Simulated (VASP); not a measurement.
Here is the system:

```
AgF
1.0
    0.00000     2.44006     2.44006
    2.44006     0.00000     2.44006
    2.44006     2.44006     0.00000
Ag F
1 1
Direct
  0.00000   0.00000   0.00000
  0.50000   0.50000   0.50000
```

The numbers are results of PBEsol GGA, VASP's PBE PAW potentials (set 64) (plane waves; VASP 6.6.1), not measurements. Run with 620 eV cut-off, 13×13×13 Γ-centred mesh, first-order Methfessel-Paxton smearing of 0.10 eV, potentials Ag F.

Q: Estimate the energy per atom (σ→0), band gap (on the k-mesh) with the smallest direct gap where there is one.

A: 
```json
{
  "band gap (on the k-mesh)": "none (metal, semimetal or under 0.01 eV)",
  "energy per atom (σ→0)": "-3.478 eV/atom"
}
```

The structure was generated: AgF was put into the rock salt type (Fm-3m), which need not be its known phase. It was relaxed first, which changed the volume by +40 %.
